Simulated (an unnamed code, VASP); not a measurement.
# Hf2CF2 in two plane-wave programs, part 3 of 3

Wanted: the spread between two codes on one cell, functional and k mesh. The cell is taken from a series of runs on this material, whose earlier steps may have relaxed, scaled, displaced or heated it; both programs get it as it stands.

VASP 6.6.1 and the unnamed code.

So far: Set-up; VASP: zone-centre phonons, PBEsol.

## Step 3: unnamed code: zone-centre phonons, PBEsol

Level of this step: the unnamed code beside VASP: Kohn-Sham DFT, plane waves, PBEsol (unnamed code).

The unnamed code runs on its default PAW (the set named soft_2) files.

The same cell, functional, mesh and smearing now go to the unnamed code, which takes its cutoff from its data sets.

Input file input.yaml:

```yaml
crystal:
  lattice:
    - [3.2340904496, 0.0, 0.0]
    - [-1.6170452248, 2.8008044875, 0.0]
    - [0.0, 0.0, 33.2]
  atoms:
    - { symbol: C, position: [0.0, 0.0, 0.3012048193] }
    - { symbol: Hf, position: [0.3333333333, 0.6666666667, 0.3372672532] }
    - { symbol: Hf, position: [0.6666666667, 0.3333333333, 0.2651423854] }
    - { symbol: F, position: [0.6666666667, 0.3333333333, 0.3773728541] }
    - { symbol: F, position: [0.3333333333, 0.6666666667, 0.2250367845] }
  periodic: [true, true, false]
kpoints:
  mp_grid: { grid: [12, 12, 1] }
hamiltonian:
  xc: pbesol
scf:
  occupations: { method: methfessel_paxton, width: 0.15 }
output:
  eigenvalues: true
phonons:
  method: dfpt
```

Command:

```bash
$ dft run input.yaml --threads 8 --pin off --max-ram 14336MiB --backend cpu --events-out ev --progress --plain --runs-dir out
```

Numbers of over 12 decimals in the logs are rounded to 6 here.

Output:

```text
Warning: crystal.symmetry: narrowed to the stabiliser of the run's FFT grids — unitary ops 12 → 6. A phonons.method: dfpt run fills in the rows of the dynamical matrix that it does not solve by its symmetry operations, which is exact only for operations that map its FFT grids onto themselves: filled in by any other, the frequencies could depend on the order in which like atoms are typed, or, by more than the grids' own error, on where the crystal sits among the grids' points. Excluded: 6 operations. The run can therefore solve more perturbations, solve them on more k-points, or both, and cost more. [rest of the remark cut]
Engine: dft, aarch64-unknown-linux-gnu
Pseudopotentials: kind: paw
Pseudopotential: C, paw, valence charge 4, recommended cutoff 420 eV (normal), C.paw
Pseudopotential: Hf, paw, valence charge 26, recommended cutoff 420 eV (normal), Hf.paw
Pseudopotential: F, paw, valence charge 7, recommended cutoff 420 eV (normal), F.paw
Functional definition: PBEsol
  exchange = pbesol_x
  correlation = pbesol_c
Crystal: 5 atoms, lattice volume = 300.727 Å³
Basis set: ecut = 420 eV, 6003 PW (Γ), exchange–correlation on 48×48×450 points (8 copies of the dense FFT grid, shifted against one another)
Bands: 42, of which v1, the nominal top of the filled ones, is band 35 counted from 1 (34 counted from 0)
Symmetry: 12 space group operations
k-points: 43 of 144 (irreducible under 2 space group operations, time reversal used)
Non-local potential: C, projectors of the file, l = 0: 2, l = 1: 2, l = 2: 1
Non-local potential: Hf, projectors of the file, l = 0: 3, l = 1: 2, l = 2: 2, l = 3: 3
Non-local potential: F, projectors of the file, l = 0: 2, l = 1: 2, l = 2: 1
PAW form: soft (Blöchl's): semilocal exchange-correlation on the pseudo side does not see the compensation charge
PAW frozen core: C, regenerated for the run's functional, and the local potential with it (the file was generated under x = pbe(κ = 0.804, μ = 0.219515), c = pbe(β = 0.066725))
PAW frozen core: Hf, regenerated for the run's functional, and the local potential with it (the file was generated under x = pbe(κ = 0.804, μ = 0.219515), c = pbe(β = 0.066725))
PAW frozen core: F, regenerated for the run's functional, and the local potential with it (the file was generated under x = pbe(κ = 0.804, μ = 0.219515), c = pbe(β = 0.066725))
PAW one-centre angular grid: C, 110 points (default); XC on 64 Gauss nodes
PAW one-centre angular grid: Hf, 590 points (default); XC on 64 Gauss nodes
PAW one-centre angular grid: F, 110 points (default); XC on 64 Gauss nodes
Initial density: superposition of atomic densities (neutral atoms: chi_scale 0, normalization atom), corrected by the library's trained network
Initial wavefunctions: pseudopotential atomic-orbital guess
Functional: x = pbesol(κ = 0.804, μ = 0.123457), c = pbesol(β = 0.046)
SCF iter   1: F=—  HF=-33049.103644 eV  |F-HF|=—  |Δ(HF+E_count)|=         —  Δρ=3.71e-3  dr2=2.93e-2  ethr=1.77e-3  ⟨swp⟩=10.1  Hψ=10093  notcnv=0
preconditioner: auto → LDOS  [metal: Δε(μ)=0.066 eV  Ē_g=17.781 eV  σ=0.150 eV  W_gap=0.35  n_scr=22 (ndim 8)  ℏωp=17.4 eV  f_vac=0.780  D(μ)=1.53/eV (n_scr^D=10)  β→1.0]
SCF iter   2: F=—  HF=-33049.104436 eV  |F-HF|=—  |Δ(HF+E_count)|=   7.92e-4  S|Δr|=    0.00e0  Δρ=2.13e-3  dr2=8.41e-3  ethr=4.18e-5  ⟨swp⟩=3.5  Hψ=5213  notcnv=0  defer=36
SCF iter   3: F=—  HF=-33049.102427 eV  |F-HF|=—  |Δ(HF+E_count)|=   2.01e-3  S|Δr|=    0.00e0  Δρ=6.75e-4  dr2=8.84e-4  ethr=1.20e-5  ⟨swp⟩=3.0  Hψ=3359  notcnv=0  defer=36
SCF iter   4: F=—  HF=-33049.102225 eV  |F-HF|=—  |Δ(HF+E_count)|=   2.02e-4  S|Δr|=    0.00e0  Δρ=1.09e-4  dr2=2.67e-5  ethr=1.26e-6  ⟨swp⟩=4.0  Hψ=4693  notcnv=0  defer=36
SCF iter   5: F=—  HF=-33049.102217 eV  |F-HF|=—  |Δ(HF+E_count)|=   7.44e-6  S|Δr|=    0.00e0  Δρ=3.28e-5  dr2=2.44e-6  ethr=3.82e-8  ⟨swp⟩=3.7  Hψ=4576  notcnv=0  defer=36
SCF iter   6: F=—  HF=-33049.102034 eV  |F-HF|=—  |Δ(HF+E_count)|=   1.83e-4  S|Δr|=    0.00e0  Δρ=1.52e-5  dr2=4.28e-7  ethr=3.49e-9  ⟨swp⟩=3.2  Hψ=4458  notcnv=0  defer=26
SCF iter   7: F=—  HF=-33049.102035 eV  |F-HF|=—  |Δ(HF+E_count)|=   7.49e-7  S|Δr|=    0.00e0  Δρ=4.21e-6  dr2=4.45e-8  ethr=6.11e-10  ⟨swp⟩=3.4  Hψ=4401  notcnv=0  defer=21
SCF iter   8: F=—  HF=-33049.102035 eV  |F-HF|=—  |Δ(HF+E_count)|=   1.52e-7  S|Δr|=    0.00e0  Δρ=1.03e-6  dr2=2.52e-9  ethr=6.36e-11  ⟨swp⟩=3.5  Hψ=3982  notcnv=0  defer=19
SCF iter   9: F=—  HF=-33049.102035 eV  |F-HF|=—  |Δ(HF+E_count)|=   1.92e-8  S|Δr|=    0.00e0  Δρ=1.86e-7  dr2=8.52e-11  ethr=3.60e-12  ⟨swp⟩=4.0  Hψ=4719  notcnv=0  defer=18
SCF iter  10: F=-33049.102035 eV  HF=-33049.102035 eV  |F-HF|=4.37e-10  |Δ(HF+E_count)|=   1.47e-9  S|Δr|=    0.00e0  Δρ=4.15e-8  dr2=4.35e-12  ethr=1.00e-12  ⟨swp⟩=22.7  Hψ=17733  notcnv=0
SCF 1 converged in 10 iterations: F = -33049.102035 eV  dr2 = 4.35e-12
  greatest PAW one-centre occupation: 0.998 electrons in one spin orbital (limit 2), on the Hf atom at site 2 (counted from 0), in its partial waves of l = 3
DFPT response loops at Γ: preconditioner auto → none (partly filled bands, converged f_vac=0.782); β = 0.50; Broyden in place of MSR1
SCF converged after 10 iterations
Stability not checked: this state was not tested for a lower state beside it, because cold or Methfessel-Paxton smearing, or corrected tetrahedra, fill the levels in a way that the test cannot read (fill_not_monotonic; see scf.lower_state_search)
Free energy (F): -33049.102035 eV
Harris-Foulkes:  -33049.102035 eV  (|F-HF|=4.37e-10)
Internal energy: -33049.099483 eV  (E = F + TS)
E sigma→0 (E₀):  -33049.101397 eV
Entropy (-TS):   -0.002553 eV (-0.511 meV/atom)
Fermi energy:    -3.658870 eV
--- Per-component energies (eV) ---
  E_band       = -1474.911699
  E_kinetic    = 1353.477318
  E_local      = -327979.180748  (includes V_loc(G=0)·N_el)
  E_nonlocal   = -2302.057005
  E_hartree    = 162773.408435
  E_xc         = -802.422112
  E_vxc        = -797.050436  (∫ρ·V_xc dr)
  E_paw        = -14096.256951  (= ΣΔE_a)
  E_vpaw       = 2703.078497  (= ΣTr[D̂ρ^β])
  E_aug_tail   = 0.004070  (compensation charges beyond the density's cutoff)
  E_ewald      = 148001.319342
  E_core_change = 2.608169  (= ΣΔE_core)
  E_smearing   = -0.002553  (= −TS)
  E_closure    = -0.000000  (closes the sum)
  Σ components = -33049.102035   (vs F -33049.102035, Δ=0.00e0)
--- Band table (eV; the first three rows and the last of 43) ---
  k-point 0: bands = [... 31 lower, -8.5458, -7.0084, -7.0084, -3.3752, -3.3752, -3.0493, -2.1591, -1.9996 (-1.9996°), ... 3 higher]
  k-point 1: bands = [... 31 lower, -8.4673, -7.2610, -7.0293, -3.7057, -3.2043, -2.9919, -1.9360, -1.8746, ... 3 higher]
  k-point 2: bands = [... 31 lower, -8.2888, -7.7788, -7.0664, -4.3497, -2.8132, -2.7144, -1.7666, -1.5726, ... 3 higher]
  k-point 42: bands = [... 31 lower, -8.5938, -8.0317, -7.5224, -3.6492, -3.6318, -0.5974, -0.5909, -0.4865, ... 3 higher]
  ° read free of the cell's end (the report's vacuum.weakly_bound_levels)
--- Phonons (Γ-DFPT): 10 representative perturbations + reference, on 43 of 144 k-points (Σ response iterations 53) ---
  ASR residual: 8.222e-5 → 0.000e0 eV/Å²; symmetrization residual: 5.281e-6 eV/Å²
  The last average, over the group as it would stand without the narrowing to the FFT grids, took up to 1.166e-6 eV/Å² of the zone centre's force constants
  ASR residual per site (eV/Å²): 8.22e-5 1.91e-5 1.81e-5 3.70e-5 4.31e-5
  Γ frequencies (cm⁻¹): 0.00 0.00 0.00 133.20 133.20 187.51 207.56 207.56 223.81 223.81 394.08 395.64 615.76 684.36 684.36
  non-analytic LO–TO correction: not included (Born effective charges unavailable; polar crystals: no LO–TO splitting at Γ)
```

The job ended after 2 min (8 threads of Arm Neoverse V2, shared host; peak memory 2.2 GiB).

## Step 4: Comparison

Known differences besides the potentials themselves: the unnamed code cuts the interaction across the vacuum, VASP repeats the sheet without a dipole correction; the data sets hold 70 valence electrons in the unnamed code (on its default PAW (the set named soft_2) files) and 38 in VASP; the cutoff is 420 eV in the unnamed code and 600 eV in VASP; the unnamed code makes its cores anew for this functional, VASP keeps those of its PBE data sets. Total energies have different zeros and are not compared.

Compared:

```
                    quantity  unnamed  VASP  difference
  optical mode 1 to 2 (cm⁻¹)   133.2  133.2     +0.04 %
       optical mode 3 (cm⁻¹)   187.5  187.0     +0.27 %
  optical mode 4 to 5 (cm⁻¹)   207.6  209.1     -0.75 %
  optical mode 6 to 7 (cm⁻¹)   223.8  218.5     +2.42 %
       optical mode 8 (cm⁻¹)   394.1  388.9     +1.34 %
       optical mode 9 (cm⁻¹)   395.6  394.3     +0.34 %
      optical mode 10 (cm⁻¹)   615.8  621.7     -0.96 %
optical mode 11 to 12 (cm⁻¹)   684.4  690.8     -0.93 %
```

Modes are paired by rising frequency, not by their patterns, so a pair may set unlike modes beside each other; they are those without the splitting of longitudinal modes. Where the cell holds vacuum, a pressure given here is an average over it and none of the material.

## Step 5: Results

```yaml
r_m_s_difference_of_the_optical_zone_centre_modes_each_program_s_sorted_by_frequency_zone_centre_phonons_pbesol: 4.2 cm⁻¹
difference_in_optical_mode_6_to_7_zone_centre_phonons_pbesol: +2.4 %
```

In words: The r.m.s. difference of the optical zone-centre modes, each program's sorted by frequency is 4.2 cm⁻¹ (zone-centre phonons, PBEsol). The data sets hold unlike numbers of valence electrons (70 in the unnamed code and 38 in VASP), so part of the differences may come from the potentials. Among the rows given in per cent, the largest difference of the zone-centre phonons, PBEsol pair is in optical mode 6 to 7, +2.4 %. How closely two codes agree says nothing of how well the functional describes the real material.

[Lines on the potential files, build, host, timing and source positions are cut from VASP's logs without a mark.]

[Logs are printed without paths, hosts, clocks, repeated set-up lines and the standing remarks that a program may print on its own settings, such as how far it seeks lower states.]

[Hosts, paths, dates, database ids (printed as entryN), source tags and the programs' standing remarks are cut or masked in the printed files.]

[VASP runs that did not converge can be left out without a line of their own.]
